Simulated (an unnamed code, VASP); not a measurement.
# Cross-check of SiC between VASP and the unnamed code

Aim: how closely do two programs agree when they are given the same cell, functional and k mesh? Of the first pair: The cell is taken from a series of runs on this material, whose earlier steps may have relaxed, scaled, displaced or heated it; both programs get it as it stands.

Main program and level: unnamed code; plane waves, with VASP 6.6.1 beside it; PBEsol.

## 1. Set-up

The structure is cubic, space group Fm-3m (No. 225). Conventional cell: a = 4.034 Å, b = 4.034 Å, c = 4.034 Å, α = 90.00°, β = 90.00°, γ = 90.00°. Nearest to Si lie 6 C at 2.02 Å. Nearest to C lie 6 Si at 2.02 Å. Farther neighbours are not listed.

## 2. The unnamed code: relaxation of cell and atoms, PBEsol

The unnamed code runs on its PAW soft_1 files.

The relaxed volume is the usual yardstick between codes: in a stiff, nearly cubic crystal its relative difference is about their pressure difference at one cell divided by the bulk modulus.

Input file input.yaml:

```yaml
crystal:
  lattice:
    - [0.0, 2.0171575369, 2.0171575369]
    - [2.0171575369, 0.0, 2.0171575369]
    - [2.0171575369, 2.0171575369, 0.0]
  atoms:
    - { symbol: Si, position: [0.0, 0.0, 0.0] }
    - { symbol: C, position: [0.5, 0.5, 0.5] }
kpoints:
  mp_grid: { grid: [18, 18, 18] }
scf:
  occupations: { method: fermi_dirac, width: 0.05 }
hamiltonian:
  xc: pbesol
  pseudopotentials: { kind: paw, paw: { folder: soft_1 }, xc_functional: pbe }
basis:
  ecutwfc: 600
output:
  forces: true
  stress: true
  write_density: true
  write_potential: true
  elf: true
  volumetric_format: npy
relax:
  f_tol: 0.005
  max_steps: 70
  cell: { stress_tol: 0.02, p_target: 0 }
```

Launch:

```bash
$ dft run input.yaml --threads 4 --pin off --max-ram 10240MiB --backend cpu --events-out ev --progress --plain --runs-dir out
```

Numbers of over 12 decimals in the logs are rounded to 6 here.

The program printed:

```text
Engine: dft, aarch64-unknown-linux-gnu
Pseudopotentials: kind: paw
Pseudopotential: Si, paw, valence charge 4, recommended cutoff 420 eV (normal), soft_1/Si.paw
Pseudopotential: C, paw, valence charge 4, recommended cutoff 420 eV (normal), soft_1/C.paw
Functional definition: PBEsol
  exchange = pbesol_x
  correlation = pbesol_c
Crystal: 2 atoms, lattice volume = 16.415 Å³
Basis set: ecut = 600 eV, 537 PW (Γ), exchange–correlation on 48×48×48 points (8 copies of the dense FFT grid, shifted against one another)
Bands: 8, of which v1, the nominal top of the filled ones, is band 4 counted from 1 (3 counted from 0)
Symmetry: 48 space group operations
Space group: Fm-3m (ITA 225), of the structure as read, at distance tolerance 2.5e-5 Å
k-points: 195 of 5832
Non-local potential: Si, projectors of the file, l = 0: 2, l = 1: 2, l = 2: 1
Non-local potential: C, projectors of the file, l = 0: 2, l = 1: 2, l = 2: 1
PAW form: soft (Blöchl's): semilocal exchange-correlation on the pseudo side does not see the compensation charge
PAW frozen core: Si, regenerated for the run's functional, and the local potential with it (the file was generated under x = pbe(κ = 0.804, μ = 0.219515), c = pbe(β = 0.066725))
PAW frozen core: C, regenerated for the run's functional, and the local potential with it (the file was generated under x = pbe(κ = 0.804, μ = 0.219515), c = pbe(β = 0.066725))
PAW one-centre angular grid: Si, 110 points (default); XC on 64 Gauss nodes
PAW one-centre angular grid: C, 110 points (default); XC on 64 Gauss nodes
Initial density: superposition of atomic densities (chi_scale 0.1, normalization cell, long waves kept (reshape's long-wave potential 0.00 eV rms))
Initial wavefunctions: pseudopotential atomic-orbital guess
Functional: x = pbesol(κ = 0.804, μ = 0.123457), c = pbesol(β = 0.046)
SCF iter   1: F=—  HF=-868.457066 eV  |F-HF|=—  |Δ(HF+E_count)|=         —  Δρ=1.31e-1  dr2=3.27e0  ethr=3.10e-3  ⟨swp⟩=5.3  Hψ=12201  notcnv=0
preconditioner: auto → none  [insulator: Δε(μ)=0.531 eV  Ē_g=15.572 eV  σ=0.050 eV  W_gap=0.98  n_scr=0 (ndim 8)  ℏωp=25.9 eV  f_vac=0.000  D(μ)=0.00/eV (n_scr^D=0)  ε∞_Penn≈3.8]
SCF iter   2: F=—  HF=-867.442149 eV  |F-HF|=—  |Δ(HF+E_count)|=    1.01e0  Δρ=4.06e-2  dr2=1.61e-1  ethr=3.10e-3  ⟨swp⟩=3.0  Hψ=5329  notcnv=0
SCF iter   3: F=—  HF=-867.402111 eV  |F-HF|=—  |Δ(HF+E_count)|=   4.00e-2  Δρ=1.55e-2  dr2=1.69e-2  ethr=2.01e-3  ⟨swp⟩=2.8  Hψ=3081  notcnv=0
SCF iter   4: F=—  HF=-867.402349 eV  |F-HF|=—  |Δ(HF+E_count)|=   2.38e-4  Δρ=5.61e-4  dr2=3.29e-5  ethr=2.12e-4  ⟨swp⟩=2.2  Hψ=2396  notcnv=0
SCF iter   5: F=—  HF=-867.402353 eV  |F-HF|=—  |Δ(HF+E_count)|=   4.39e-6  Δρ=8.30e-5  dr2=7.48e-7  ethr=4.11e-7  ⟨swp⟩=2.1  Hψ=2310  notcnv=0
SCF iter   6: F=-867.402353 eV  HF=-867.402353 eV  |F-HF|=3.51e-9  |Δ(HF+E_count)|=   2.28e-8  Δρ=1.15e-5  dr2=4.95e-9  ethr=1.25e-9  ⟨swp⟩=7.5  Hψ=7254  notcnv=0
SCF 1 converged in 6 iterations: F = -867.402353 eV  dr2 = 4.95e-9
  greatest PAW one-centre occupation: 0.645 electrons in one spin orbital (limit 2), on the C atom at site 1 (counted from 0), in its partial waves of l = 0
relax step   1: F+E_penalty+E_count = -867.40235313 eV  Δ(F+E_penalty+E_count) = +0.000e0 eV  max|allowed force component| = 2.087e-30 eV/Å  Δτ_max = 0.0000 Å  P = +0.020 GPa  Ω = 16.415 Å³  (6 SCF iters, dr2 threshold 1.00e-7 eV, accepted)
Initial density: handed on by an earlier stage of this run
Initial wavefunctions: pseudopotential atomic-orbital guess (no wavefunctions were taken with the density)
iter 1 solved again at ethr=1.43e-8 eV; its pass at ethr=3.10e-3 eV (dr2=1.15e-6 eV) is discarded
SCF iter   1: F=—  HF=-867.402351 eV  |F-HF|=—  |Δ(HF+E_count)|=         —  Δρ=1.16e-5  dr2=4.97e-9  ethr=1.43e-8  ⟨swp⟩=3.2  Hψ=18037  notcnv=0
preconditioner: auto → none  [metal: Δε(μ)=0.016 eV  Ē_g=15.126 eV  σ=0.050 eV  W_gap=0.08  n_scr=0 (ndim 8)  ℏωp=25.9 eV  f_vac=0.000  D(μ)=0.29/eV (n_scr^D=0)]
SCF iter   2: F=—  HF=-867.402353 eV  |F-HF|=—  |Δ(HF+E_count)|=   1.90e-6  Δρ=5.78e-6  dr2=1.16e-9  ethr=6.21e-11  ⟨swp⟩=1.6  Hψ=1764  notcnv=0
SCF iter   3: F=—  HF=-867.402353 eV  |F-HF|=—  |Δ(HF+E_count)|=   1.03e-9  Δρ=8.30e-7  dr2=1.11e-10  ethr=1.45e-11  ⟨swp⟩=2.0  Hψ=2339  notcnv=0
SCF iter   4: F=-867.402353 eV  HF=-867.402353 eV  |F-HF|=0.00e0  |Δ(HF+E_count)|=  3.30e-11  Δρ=7.77e-8  dr2=4.27e-13  ethr=1.00e-12  ⟨swp⟩=4.5  Hψ=8537  notcnv=0
SCF 2 converged in 4 iterations: F = -867.402353 eV  dr2 = 4.27e-13
relax step   2: F+E_penalty+E_count = -867.40235313 eV  Δ(F+E_penalty+E_count) = -1.899e-10 eV  max|allowed force component| = 3.155e-30 eV/Å  Δτ_max = 0.0000 Å  P = +0.019 GPa  Ω = 16.415 Å³  stress off target by 1.94e-2 GPa  SCF on the basis re-selected at this cell (its energy is not comparable with the rows above)  (4 SCF iters)
basis re-selected at this cell: Δ(F+E_penalty+E_count) = -1.899e-10 eV, ΔP = -0.000 GPa vs the last step (what re-selecting the basis moved, of the pressure what is left beyond the Pulay correction that the steps carried, after the strain that the cell walked since its last selection, with what the two solves' SCF thresholds leave and, on support functions, any second-order correction that the steps lacked; it is no  [...]
SCF converged after 4 iterations
Free energy (F): -867.402353 eV
Harris-Foulkes:  -867.402353 eV  (|F-HF|=0.00e0)
Internal energy: -867.399923 eV  (E = F + TS)
E sigma→0 (E₀):  -867.401138 eV
Entropy (-TS):   -0.002430 eV (-1.215 meV/atom)
Fermi energy:    14.188451 eV
--- Per-component energies (eV) ---
  E_band       = 55.487854
  E_kinetic    = 137.451327
  E_local      = -43.266236  (includes V_loc(G=0)·N_el)
  E_nonlocal   = 43.525470
  E_hartree    = 18.826644
  E_xc         = -106.212732
  E_vxc        = -110.506064  (∫ρ·V_xc dr)
  E_paw        = -593.708553  (= ΣΔE_a)
  E_vpaw       = -9.369937  (= ΣTr[D̂ρ^β])
  E_aug_tail   = 0.000008  (compensation charges beyond the density's cutoff)
  E_ewald      = -324.068514
  E_core_change = 0.052661  (= ΣΔE_core)
  E_smearing   = -0.002430  (= −TS)
  E_closure    = -0.000000  (closes the sum)
  Σ components = -867.402353   (vs F -867.402353, Δ=0.00e0)
--- Forces (eV/Å), atoms counted from 1 ---
  atom   1  Si    -0.00000000     0.00000000    -0.00000000
  atom   2  C      0.00000000    -0.00000000     0.00000000
  max |Σ_I F_I| component: 5.26e-30 eV/Å
--- Stress (GPa, compression-positive) ---
        0.019396      -0.000000       0.000000
        0.000000       0.019396      -0.000000
        0.000000      -0.000000       0.019396
  P = ⅓ Tr σ = 0.0194 GPa (0.194 kbar)
--- Band table (eV; the first three rows and the last of 195) ---
  k-point 0: bands = ["-4.3592", "14.2453", "14.2453", "14.2453", "21.9230", "23.1111", "23.1111", "23.1111"]
  k-point 1: bands = ["-4.2836", "13.8135", "14.1960", "14.1960", "22.0574", "22.9999", "23.2475", "23.2475"]
  k-point 2: bands = ["-4.0569", "12.6974", "14.0625", "14.0625", "21.9249", "23.2781", "23.4766", "23.4766"]
  k-point 194: bands = ["3.3551", "5.8126", "6.6367", "7.1369", "18.6443", "22.5516", "22.8296", "25.1035"]
--- Relaxed structure (1 steps of the walk, 1 accepted, 1 SCFs on fresh bases) ---
  F+E_penalty+E_count = -867.40235313 eV   max|allowed force component| = 3.155e-30 eV/Å   (the final SCF, on the basis selected at the relaxed cell)
  cell:  # Å, volume = 16.4153 Å³
    - [0.0, 2.0171575369, 2.0171575369]
    - [2.0171575369, 0.0, 2.0171575369]
    - [2.0171575369, 2.0171575369, 0.0]
  atoms:
    - { symbol: Si, position: [0.0, 0.0, 0.0] }
    - { symbol: C, position: [0.5, 0.5, 0.5] }
```

The job ended after 1.8 s (4 threads of Arm Neoverse V1, shared host; peak memory 0.35 GiB).

Reading the cycles: dr2 is the Hartree energy of the density residual (eV), the measure of convergence; HF is the Harris–Foulkes estimate of the energy, which meets the free energy F at convergence.

## 3. VASP: relaxation of cell and atoms, PBEsol

The same cell, functional, mesh and smearing now go to VASP, with its own data sets.

Lines of VASP's logs that name or quote its potential files are left out.

Input file INCAR:

```
SYSTEM = SiC
PREC = Accurate
ENCUT = 600
EDIFF = 1E-07
NELM = 120
ISMEAR = -1
SIGMA = 0.05
LREAL = .FALSE.
ALGO = Normal
GGA = PS
NBANDS = 10
LORBIT = 11
LWAVE = .FALSE.
LCHARG = .FALSE.
ISIF = 3
IBRION = 2
NSW = 80
EDIFFG = -0.005
LASPH = .TRUE.
GGA_COMPAT = .FALSE.
NELMIN = 4
```

Input file POSCAR:

```
SiC
1.0
    0.0000000000      2.0171575369      2.0171575369
    2.0171575369      0.0000000000      2.0171575369
    2.0171575369      2.0171575369      0.0000000000
Si C
1 1
Direct
    0.0000000000      0.0000000000      0.0000000000
    0.5000000000      0.5000000000      0.5000000000
```

Input file KPOINTS:

```
Automatic mesh
0
Gamma
18 18 18
0 0 0
```

PAW data sets: Si and C (PBE family, release 64).

Launch:

```bash
$ mpirun -np 1 vasp_std
```

The program printed:

```text
[banner, memory and clock lines left out]
running    1 mpi-ranks, on    1 nodes
 distrk:  each k-point on    1 cores,    1 groups
 distr:  one band on    1 cores,    1 groups

 POSCAR found type information on POSCAR SiC
 POSCAR found :  2 types and       2 ions
|                                                                             |
|               ----> ADVICE to this user running VASP <----                  |
|                                                                             |
|     You enforced a specific xc type in the INCAR file but a different       |
|     [... a line on the potential file left out ...]
|     I HOPE YOU KNOW WHAT YOU ARE DOING!                                     |
|                                                                             |

 LDA part: xc-table for (Slater+PW92), standard interpolation
 POSCAR, INCAR and KPOINTS ok, starting setup
 FFT: planning ... GRIDC
 FFT: planning ... GRID_SOFT
 FFT: planning ... GRID
 WAVECAR not read
 entering main loop
       N       E                     dE             d eps       ncg     rms          rms(c)
DAV:   1     0.365691305937E+01    0.36569E+01   -0.45666E+03  4132   0.785E+02
DAV:   2    -0.153871692772E+02   -0.19044E+02   -0.17788E+02  5028   0.115E+02
DAV:   3    -0.159648424867E+02   -0.57767E+00   -0.57604E+00  4804   0.163E+01
DAV:   4    -0.159665662269E+02   -0.17237E-02   -0.17236E-02  4794   0.970E-01
DAV:   5    -0.159665701675E+02   -0.39406E-05   -0.39401E-05  4788   0.409E-02    0.826E+00
DAV:   6    -0.146426879021E+02    0.13239E+01   -0.45635E+00  4054   0.105E+01    0.366E+00
DAV:   7    -0.146094265531E+02    0.33261E-01   -0.31773E-01  5042   0.345E+00    0.143E+00
DAV:   8    -0.146052102357E+02    0.42163E-02   -0.76360E-03  4298   0.618E-01    0.323E-01
DAV:   9    -0.146047103097E+02    0.49993E-03   -0.13078E-03  4636   0.207E-01    0.127E-01
DAV:  10    -0.146047151516E+02   -0.48419E-05   -0.33478E-05  4820   0.492E-02    0.244E-02
DAV:  11    -0.146047149874E+02    0.16421E-06   -0.33273E-06  4528   0.126E-02    0.101E-03
DAV:  12    -0.146047148118E+02    0.17555E-06   -0.63753E-08  3018   0.198E-03    0.691E-04
DAV:  13    -0.146047147628E+02    0.49009E-07   -0.66011E-09  2346   0.563E-04
   1 F= -.14604715E+02 E0= -.14603500E+02  d E =-.146047E+02
 curvature:   0.00 expect dE= 0.000E+00 dE for cont linesearch  0.000E+00
 trial: gam= 0.00000 g(F)=  0.458E-66 g(S)=  0.144E-03 ort = 0.000E+00 (trialstep = 0.100E+01)
 search vector abs. value=  0.144E-03
 bond charge predicted
       N       E                     dE             d eps       ncg     rms          rms(c)
DAV:   1    -0.146047633381E+02   -0.48526E-04   -0.24869E-03  4140   0.370E-01    0.567E-02
DAV:   2    -0.146047309551E+02    0.32383E-04   -0.66174E-05  4492   0.509E-02    0.286E-02
DAV:   3    -0.146047224093E+02    0.85459E-05   -0.86332E-06  4372   0.196E-02    0.785E-03
DAV:   4    -0.146047208130E+02    0.15963E-05   -0.13327E-06  4132   0.615E-03    0.286E-03
DAV:   5    -0.146047207142E+02    0.98818E-07   -0.34194E-08  2202   0.131E-03
   2 F= -.14604721E+02 E0= -.14603491E+02  d E =-.595134E-05
 trial-energy change:   -0.000006  1 .order   -0.000007   -0.000144    0.000129
 step:   0.5193(harm=  0.5267)  dis= 0.00000  next Energy=   -14.604752 (dE=-0.372E-04)
 bond charge predicted
       N       E                     dE             d eps       ncg     rms          rms(c)
DAV:   1    -0.146047608336E+02   -0.40021E-04   -0.57544E-04  4128   0.178E-01    0.272E-02
DAV:   2    -0.146047538539E+02    0.69797E-05   -0.15354E-05  4450   0.245E-02    0.137E-02
DAV:   3    -0.146047521018E+02    0.17521E-05   -0.20009E-06  4364   0.941E-03    0.377E-03
DAV:   4    -0.146047518696E+02    0.23225E-06   -0.30839E-07  4036   0.296E-03    0.139E-03
DAV:   5    -0.146047519055E+02   -0.35918E-07   -0.79891E-09  2032   0.633E-04
   3 F= -.14604752E+02 E0= -.14603529E+02  d E =-.371427E-04
 curvature:  -0.26 expect dE=-0.574E-08 dE for cont linesearch -0.574E-08
 trial: gam=-0.01215 g(F)=  0.938E-62 g(S)=  0.218E-07 ort = 0.177E-05 (trialstep = 0.904E+00)
 search vector abs. value=  0.103E-09
 reached required accuracy - stopping structural energy minimisation
```

From OUTCAR (step 3):

```text
ion  position               nearest neighbor table
   1  0.000  0.000  0.000-   2 2.02   2 2.02   2 2.02   2 2.02   2 2.02   2 2.02
   2  0.500  0.500  0.500-   1 2.02   1 2.02   1 2.02   1 2.02   1 2.02   1 2.02

  LATTYP: Found a face centered cubic cell.
 ALAT       =     4.0343150738

 Subroutine GETGRP returns: Found 48 space group operations
 (whereof 48 operations were pure point group operations)

The static configuration has the point symmetry O_h .

 Found    195 irreducible k-points:

   k-points           NKPTS =    195   k-points in BZ     NKDIM =    195   number of bands    NBANDS=     10

   dimension x,y,z NGX =    24 NGY =   24 NGZ =   24
   dimension x,y,z NGXF=    48 NGYF=   48 NGZF=   48

   ENCUT  =  600.0 eV  44.10 Ry    6.64 a.u.   5.70  5.70  5.70*2*pi/ulx,y,z

   NELECT =       8.0000    total number of electrons

 k-points in reciprocal lattice and weights: Automatic mesh
   0.00000000  0.00000000  0.00000000       0.000
   0.05555556  0.00000000  0.00000000       0.001
   0.11111111  0.00000000  0.00000000       0.001
   0.16666667  0.00000000  0.00000000       0.001
   0.22222222  0.00000000  0.00000000       0.001
   0.27777778  0.00000000  0.00000000       0.001
   0.33333333  0.00000000  0.00000000       0.001
   0.38888889  0.00000000  0.00000000       0.001
   0.44444444  0.00000000  0.00000000       0.001
[...]
-0.27777778  0.44444444  0.22222222       0.004
  -0.27777778  0.50000000  0.22222222       0.002

 average (electrostatic) potential at core
       1 -77.5590       2 -41.6382

 E-fermi :  12.4420

 k-point     1 :       0.0000    0.0000    0.0000
  band No.  band energies     occupation
      1      -6.0914      2.00000
      2      12.5040      0.44897
      3      12.5040      0.44897
      4      12.5040      0.44897
      5      20.1716      0.00000
      6      21.3641      0.00000
    ...

 k-point     2 :       0.0556    0.0000    0.0000
  band No.  band energies     occupation
      1      -6.0158      2.00000
      2      12.0717      1.99879
      3      12.4544      0.87663
      4      12.4544      0.87662
      5      20.3061      0.00000
      6      21.2540      0.00000
      7      21.5009      0.00000
      8      21.5009      0.00000
      9      24.2809      0.00000
    ...

 k-point     3 :       0.1111    0.0000    0.0000
  band No.  band energies     occupation
      1      -5.7892      2.00000
      2      10.9549      2.00000
      3      12.3202      1.83905
      4      12.3202      1.83905
      5      20.1765      0.00000
      6      21.5313      0.00000
      7      21.7298      0.00000
      8      21.7298      0.00000
      9      23.2341      0.00000
    ...

  Total        0.0005487      0.0005487      0.0005487      0.0000000      0.0000000     -0.0000000
  in kB        0.0534614      0.0534614      0.0534614      0.0000000      0.0000000     -0.0000000
  external PRESSURE =       0.0534614 kB  Pullay stress =       0.0000000 kB

  energy-cutoff  :      600.00
  volume of cell :       16.44
      direct lattice vectors                 reciprocal lattice vectors
    -0.000000000  2.018284336  2.018284336    -0.247735163  0.247735163  0.247735163
     2.018284336  0.000000000  2.018284336     0.247735163 -0.247735163  0.247735163
     2.018284336  2.018284336 -0.000000000     0.247735163  0.247735163 -0.247735163

 POSITION                                       TOTAL-FORCE (eV/Angst)
 -----------------------------------------------------------------------------------
      0.00000      0.00000      0.00000        -0.000000      0.000000     -0.000000
      2.01828      2.01828      2.01828         0.000000     -0.000000      0.000000
 -----------------------------------------------------------------------------------
    total drift:                               -0.000000     -0.000000      0.000000

  FREE ENERGIE OF THE ION-ELECTRON SYSTEM (eV)
  ---------------------------------------------------
  free  energy   TOTEN  =       -14.6047519055 eV

  energy  without entropy=      -14.6023064151  energy(sigma->0) =      -14.60352916

 reached required accuracy - stopping structural energy minimisation

 total charge
# of ion       s       p       d       tot
------------------------------------------
    1        0.659   0.847   0.000   1.506
    2        0.835   1.695   0.000   2.530
--------------------------------------------------
tot          1.494   2.542   0.000   4.036

[... 3 further parts left out ...]
```

CONTCAR:

```
SiC
   1.00000000000000
    -0.0000000000000000    2.0182843364035445    2.0182843364035445
     2.0182843364035445    0.0000000000000000    2.0182843364035445
     2.0182843364035445    2.0182843364035445   -0.0000000000000000
  Si              C
     1     1
Direct
     0.0000000000000000    0.0000000000000000    0.0000000000000000
     0.5000000000000000    0.5000000000000000    0.5000000000000000
```

## 4. Side by side

Known differences besides the potentials themselves: the unnamed code makes its cores anew for this functional, VASP keeps those of its PBE data sets; the unnamed code adds a Pulay correction to the stress that steers its cell, VASP none. Total energies have different zeros and are not compared.

Both answers:

| quantity | unnamed code | VASP | difference |
| --- | --- | --- | --- |
| volume (Å³) | 16.42 | 16.44 | -0.17 % |
| edge a after relaxation, in the typed setting (Å) | 2.853 | 2.854 | -0.06 % |

## 5. The unnamed code: relaxation, PBEsol

This run makes the geometry at which the two programs are then compared.

The structure compared here is the end of the unnamed-code relaxation.

Edit input.yaml of step 2 so:

```diff
@@ -20,6 +20,2 @@
   stress: true
-  write_density: true
-  write_potential: true
-  elf: true
-  volumetric_format: npy
 relax:
@@ -27,2 +23,2 @@
   max_steps: 70
-  cell: { stress_tol: 0.02, p_target: 0 }
+  cell: { stress_tol: 0.02, p_target: 5 }
```

Launch:

```bash
$ dft run input.yaml --threads 4 --pin off --max-ram 10240MiB --backend cpu --events-out ev --progress --plain --runs-dir out
```

The program printed:

```text
[...]
Crystal: 2 atoms, lattice volume = 16.415 Å³
Basis set: ecut = 600 eV, 537 PW (Γ), exchange–correlation on 48×48×48 points (8 copies of the dense FFT grid, shifted against one another)
Bands: 8, of which v1, the nominal top of the filled ones, is band 4 counted from 1 (3 counted from 0)
Symmetry: 48 space group operations
[...]
k-points: 195 of 5832
[...]
0.000000       4.998347      -0.000000
       -0.000000       0.000000       4.998347
  P = ⅓ Tr σ = 4.9983 GPa (49.983 kbar)
--- Relaxed structure (4 steps of the walk, 4 accepted, 1 SCFs on fresh bases) ---
[...]
cell:  # Å, volume = 16.1110 Å³
    - [0, 2.004615, 2.004615]
    - [2.004615, 0, 2.004615]
    - [2.004615, 2.004615, 0]
  atoms:
    - { symbol: Si, position: [0, 0, 0] }
    - { symbol: C, position: [0.500000, 0.500000, 0.500000] }
[key lines of the parts left out:]
SCF converged after 3 iterations
Free energy (F): -867.397656 eV
Fermi energy:    14.536383 eV
```

The job ended after 3.1 s (4 threads of Arm Neoverse V1, shared host; peak memory 0.34 GiB).

(Continued in part 2 of 2.)

[Lines on the potential files, build, host, timing and source positions are cut from VASP's logs without a mark.]

[Logs are printed without paths, hosts, clocks, repeated set-up lines and the standing remarks that a program may print on its own settings, such as how far it seeks lower states.]

[Hosts, paths, dates, database ids (printed as entryN), source tags and the programs' standing remarks are cut or masked in the printed files.]

[VASP runs that did not converge can be left out without a line of their own.]
